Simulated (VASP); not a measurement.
# LaBi (CsCl type) (Pm-3m) in VASP: relaxation of cell and atoms with PBEsol

Aim: the relaxation of cell and atoms of LaBi (CsCl type) with PBEsol.

All numbers are computed with VASP 6.6.1; they aren't measurements. Logs are shortened: lines on timing, memory, paths and dates and some standing lists are left out, and cuts for length are marked.

### 1 The cell of the first run

The structure is cubic, space group Pm-3m (No. 221). Conventional cell: a = 3.695 Å, b = 3.695 Å, c = 3.695 Å, α = 90.00°, β = 90.00°, γ = 90.00°. Within 4.2 Å of La (site symmetry m-3m) lie 8 Bi at 3.20 Å and 6 La at 3.70 Å. Within 4.2 Å of Bi (site symmetry m-3m) lie 8 La at 3.20 Å and 6 Bi at 3.70 Å.

### 2 Relaxation of cell and atoms, PBEsol, target pressure 29 GPa, at which the enthalpy is minimised

File INCAR:

```
PREC = Accurate
ENCUT = 600
EDIFF = 1E-7
ISMEAR = -1
SIGMA = 0.08
LREAL = False
LASPH = True
NELM = 60
ALGO = Normal
ISIF = 3
LWAVE = False
LCHARG = False
GGA = PS
IBRION = 2
NSW = 60
EDIFFG = -0.005
PSTRESS = 290.0
```

File KPOINTS:

```
regular mesh
0
Gamma
  11 11 11
```

File POSCAR:

```
LaBi
1.0
    3.6951884898      0.0000000000      0.0000000000
    0.0000000000      3.6951884898      0.0000000000
    0.0000000000      0.0000000000      3.6951884898
La Bi
1 1
Direct
    0.0000000000      0.0000000000      0.0000000000
    0.5000000000      0.5000000000      0.5000000000
```

Potentials or basis: VASP PAW PBE potentials, release 64 (La, Bi_d).

Command:

```sh
$ cat potpaw_PBE.64/La/POTCAR potpaw_PBE.64/Bi_d/POTCAR > POTCAR
$ mpirun -np 1 vasp_std > vasp.out
```

OUTCAR:

```text
PREC = Accurate
   ENCUT = 600
   EDIFF = 1E-7
   ISMEAR = -1
   LREAL = False
   LASPH = True
   NELM = 60
   ISIF = 3
   GGA = PS
   IBRION = 2
   NSW = 60
   EDIFFG = -0.005
   PSTRESS = 290.0

 ion  position               nearest neighbor table
   1  0.000  0.000  0.000-   2 3.20   2 3.20   2 3.20   2 3.20   2 3.20   2 3.20   2 3.20   2 3.20

   2  0.500  0.500  0.500-   1 3.20   1 3.20   1 3.20   1 3.20   1 3.20   1 3.20   1 3.20   1 3.20

  LATTYP: Found a simple cubic cell.
 ALAT       =     3.6951884898

  Lattice vectors:

 A1 = (   3.6951884898,   0.0000000000,   0.0000000000)
 A2 = (   0.0000000000,   3.6951884898,   0.0000000000)
 A3 = (   0.0000000000,   0.0000000000,   3.6951884898)

Analysis of symmetry for initial positions (statically):
=====================================================================
 Subroutine PRICEL returns:
 Original cell was already a primitive cell.

 Routine SETGRP: Setting up the symmetry group for a
 simple cubic supercell.

 Subroutine GETGRP returns: Found 48 space group operations
 (whereof 48 operations were pure point group operations)
 out of a pool of 48 trial point group operations.

The static configuration has the point symmetry O_h .

Analysis of symmetry for dynamics (positions and initial velocities):
=====================================================================
 Subroutine PRICEL returns:
 Original cell was already a primitive cell.

 Routine SETGRP: Setting up the symmetry group for a
 simple cubic supercell.

 Subroutine GETGRP returns: Found 48 space group operations
 (whereof 48 operations were pure point group operations)
 out of a pool of 48 trial point group operations.

The dynamic configuration has the point symmetry O_h .

 Subroutine INISYM returns: Found 48 space group operations
 (whereof 48 operations are pure point group operations),
 and found     1 'primitive' translations

----------------------------------------------------------------------------------------

                                     Primitive cell

  volume of cell :      50.4556

  direct lattice vectors                    reciprocal lattice vectors
     3.695188490  0.000000000  0.000000000     0.270622190  0.000000000  0.000000000
     0.000000000  3.695188490  0.000000000     0.000000000  0.270622190  0.000000000
     0.000000000  0.000000000  3.695188490     0.000000000  0.000000000  0.270622190

  length of vectors
     3.695188490  3.695188490  3.695188490     0.270622190  0.270622190  0.270622190

  position of ions in fractional coordinates (direct lattice)
     0.000000000  0.000000000  0.000000000
     0.500000000  0.500000000  0.500000000

  ion indices of the primitive-cell ions
   primitive index   ion index
                 1           1
                 2           2

----------------------------------------------------------------------------------------

 KPOINTS: regular mesh

Automatic generation of k-mesh.
 Grid dimensions read from file:
 generate k-points for:   11   11   11

 Generating k-lattice:

  Cartesian coordinates                     Fractional coordinates (reciprocal lattice)
     0.024602017  0.000000000  0.000000000     0.090909091  0.000000000  0.000000000
     0.000000000  0.024602017  0.000000000     0.000000000  0.090909091  0.000000000
     0.000000000  0.000000000  0.024602017     0.000000000  0.000000000  0.090909091

  Length of vectors
     0.024602017  0.024602017  0.024602017

  Shift w.r.t. Gamma in fractional coordinates (k-lattice)
     0.000000000  0.000000000  0.000000000

 Subroutine IBZKPT returns following result:
 ===========================================

 Found     56 irreducible k-points:

 Following reciprocal coordinates:
            Coordinates               Weight
  0.000000  0.000000  0.000000      1.000000
  0.090909  0.000000  0.000000      6.000000
  0.181818  0.000000  0.000000      6.000000
  0.272727  0.000000  0.000000      6.000000
  0.363636  0.000000  0.000000      6.000000
  0.454545  0.000000  0.000000      6.000000
[... 16 lines left out ...]
  0.181818  0.090909  0.090909     24.000000
  0.272727  0.090909  0.090909     24.000000
 [... further k-points ...]
   k-points           NKPTS =     56   k-points in BZ     NKDIM =     56   number of bands    NBANDS=     17
   number of dos      NEDOS =    301   number of ions     NIONS =      2
   total plane-waves  NPLWV =  27000
   dimension x,y,z NGX =    30 NGY =   30 NGZ =   30
   dimension x,y,z NGXF=    60 NGYF=   60 NGZF=   60
   ions per type =               1   1
   NGX,Y,Z   is equivalent  to a cutoff of  13.50, 13.50, 13.50 a.u.
   NGXF,Y,Z  is equivalent  to a cutoff of  26.99, 26.99, 26.99 a.u.
 SYSTEM =  unknown system
   PREC   = accura    normal or accurate (medium, high low for compatibility)
   ISTART =      0    job   : 0-new  1-cont  2-samecut
   ICHARG =      2    charge: 1-file 2-atom 10-const
   ISPIN  =      1    spin polarized calculation?
   LNONCOLLINEAR =      F non collinear calculations
   LSORBIT =      F    spin-orbit coupling
   LASPH  =      T    aspherical Exc in radial PAW
   ENCUT  =  600.0 eV  44.10 Ry    6.64 a.u.   7.38  7.38  7.38*2*pi/ulx,y,z
   NELM   =     60;   NELMIN=  2; NELMDL= -5     # of ELM steps
   EDIFF  = 0.1E-06   stopping-criterion for ELM
   LREAL  =      F    real-space projection
   EDIFFG = -.5E-02   stopping-criterion for IOM
   NSW    =     60    number of steps for IOM
   IBRION =      2    ionic relax: 0-MD 1-quasi-New 2-CG
   NFREE  =      1    steps in history (QN), initial steepest desc. (CG)
   ISIF   =      3    stress and relaxation
   ISYM   =      2    0-nonsym 1-usesym 2-fastsym
   POTIM  = 0.5000    time-step for ionic-motion
   TEBEG  =    0.0;   TEEND  =   0.0 temperature during run
   PSTRESS=  290.0 pullay stress
   NELECT =      26.0000    total number of electrons
   NUPDOWN=      -1.0000    fix difference up-down
   EMIN   =  10.00;   EMAX   =-10.00  energy-range for DOS
   EFERMI =   0.00;   METHOD = LEGACY
   ISMEAR =    -1;   SIGMA  =   0.08  broadening in eV -4-tet -1-fermi 0-gaus
   EFERMI_NEDOS =   21; number of points for ismear=-14 and -15
   IALGO  =     38    algorithm
   IMIX   =      4    mixing-type and parameters
     AMIX     =   0.40;   BMIX     =  1.00
     AMIX_MAG =   1.60;   BMIX_MAG =  1.00
  volume/ion in A,a.u.               =      25.23       170.25
  Fermi-wavevector in a.u.,A,eV,Ry     =   1.312490  2.480247 23.437806  1.722630
  Thomas-Fermi vector in A             =   2.442879
   LORBIT       =      0    0 simple, 1 ext, 2 COOP (PROOUT), +10 PAW based schemes
   GGA     = PS    functional components
   LHFCALC =     F    Hartree Fock is set to
   AEXX    =    0.0000 exact exchange contribution
   IVDW    =     0    specifies the selected vdW correction
   LEPSILON=     F    determine dielectric tensor
   LRPA    =     F    only Hartree local field effects (RPA)
 conjugate gradient relaxation of ions
 non-spin polarized calculation
  energy-cutoff  :      600.00
  volume of cell :       50.46
 maximum number of plane-waves:      1743
 NGX is ok and might be reduce to    30
   NGX = 15   NGY = 15   NGZ = 15

--------------------------------------- Ionic step        1  -------------------------------------------

 number of electron      25.9999994 magnetization

 Free energy of the ion-electron system (eV)
  ---------------------------------------------------
  ext. energy  EPLUGINS =         0.00000000
  ---------------------------------------------------
  free energy    TOTEN  =       -10.75405995 eV

  energy without entropy =      -10.70867119  energy(sigma->0) =      -10.73136557

------------------------ aborting loop because EDIFF is reached ----------------------------------------

  FORCE on cell =-STRESS in cart. coord.  units (eV):
  Direction    XX          YY          ZZ          XY          YZ          ZX
  --------------------------------------------------------------------------------------
  -------------------------------------------------------------------------------------
  Total        6.1448893      6.1448893      6.1448893     -0.0000000     -0.0000000      0.0000000
  in kB      195.1258719    195.1258719    195.1258719     -0.0000000     -0.0000000      0.0000000
  external PRESSURE =     -94.8741281 kB  Pullay stress =     290.0000000 kB
[... 213 lines left out ...]
  enthalpy is  TOTEN    =        -1.7213906725 eV   P V=        8.5642546574

--------------------------------------- Ionic step        7  -------------------------------------------

 number of electron      26.0000003 magnetization

 Free energy of the ion-electron system (eV)
  ---------------------------------------------------
  ext. energy  EPLUGINS =         0.00000000
  ---------------------------------------------------
  free energy    TOTEN  =       -10.27008224 eV

  energy without entropy =      -10.22501934  energy(sigma->0) =      -10.24755079

 E-fermi :  12.0806     XC(G=0): -11.7423

 val. band max:       12.0762258652   @ k =   0.3636   0.1818   0.0000
 cond. band min:      12.1072083907   @ k =   0.2727   0.1818   0.0000
 fundamental gap:      0.0309825255
 Fermi energy:        12.0806137331

 k-point     1 :       0.0000    0.0000    0.0000
  band No.  band energies     occupation
      1     -20.1576      2.00000
      2     -10.2071      2.00000
      3     -10.2071      2.00000
      4     -10.1336      2.00000
      5     -10.1336      2.00000
      6     -10.1336      2.00000
[... 9 lines left out ...]
     16      14.6931      0.00000
     17      14.6931      0.00000
[... 443 lines left out ...]
      1     -20.0628      2.00000
      2     -10.1898      2.00000
      3     -10.1787      2.00000
      4     -10.1715      2.00000
      5     -10.1410      2.00000
      6     -10.1352      2.00000
[... 9 lines left out ...]
     16      14.5534      0.00000
     17      14.6077      0.00000

 [... further k-points ...]
[... 5 lines left out ...]
  --------------------------------------------------------------------------------------
  -------------------------------------------------------------------------------------
  Total        8.5517785      8.5517785      8.5517785     -0.0000000      0.0000000     -0.0000000
  in kB      290.1073906    290.1073906    290.1073906     -0.0000000      0.0000000     -0.0000000
  external PRESSURE =       0.1073906 kB  Pullay stress =     290.0000000 kB
[... 17 lines left out ...]
  FREE ENERGIE OF THE ION-ELECTRON SYSTEM (eV)
  ---------------------------------------------------
  free  energy   TOTEN  =       -10.2700822378 eV

  energy  without entropy=      -10.2250193423  energy(sigma->0) =      -10.24755079

  enthalpy is  TOTEN    =        -1.7214693780 eV   P V=        8.5486128598

 reached required accuracy - stopping structural energy minimisation
```

It took 11 min on 1 thread of Intel Xeon 8259CL, shared host; peak memory 0.24 GiB.

What came out:

```yaml
Free_energy: -10.2701 eV
Relaxed_volume: 23.61 Å³/atom
Relaxed_cell: a = 3.615 Å, b = 3.615 Å, c = 3.615 Å, α = 90.00°, β = 90.00°, γ = 90.00°
Space_group_after_relaxing_to_0.1_Å: Pm-3m (No. 221)
Energy_change_on_relaxing_the_run_minimises_the_enthalpy: +242.0 meV/atom
Ionic_steps: 7
Pressure_after_relaxing: 29.0 GPa
Band_gap_on_the_k_mesh: zero (bands 13 and 14 overlap by 1.60 eV)
```

Step by step:
| step | energy change (eV) | largest force (eV/Å) | pressure (GPa) | volume (Å³) |
| --- | --- | --- | --- | --- |
| 1 | 0.0000 | 0.0000 | 19.51 | 50.46 |
| 2 | 2.3673 | 0.0000 | 61.93 | 40.31 |
| 3 | 0.4528 | 0.0000 | 28.42 | 47.40 |
| 4 | 0.4800 | 0.0000 | 28.93 | 47.25 |
| 5 | 0.4914 | 0.0000 | 29.15 | 47.19 |
| 6 | 0.4684 | 0.0000 | 28.71 | 47.32 |
| 7 | 0.4840 | 0.0000 | 29.01 | 47.23 |

Final structure:
```
La Bi
1.0
     3.61468    0.00000    0.00000
     0.00000    3.61468    0.00000
     0.00000    0.00000    3.61468
La Bi
1 1
Direct
  0.00000 0.00000 0.00000
  0.50000 0.50000 0.50000
```

Levels at points of the mesh, in eV from the Fermi level:
| k point | band 9 | band 10 | band 11 | band 12 | band 13 | band 14 | band 15 | band 16 | band 17 |
| --- | --- | --- | --- | --- | --- | --- | --- | --- | --- |
| (0.00, 0.00, 0.00) | -15.69 | -12.28 | -1.24 | -1.24 | 0.88 | 0.88 | 0.88 | 2.61 | 2.61 |

Caveat: the cell is relaxed towards a set pressure, so the run minimises the enthalpy, not the energy; the PAW data sets were made with another functional, which shifts forces and pressure a little; spin-orbit coupling is left out, which moves the levels of the heavy elements.

The gap in the log of VASP goes by the Fermi energy; the results here count the filled bands.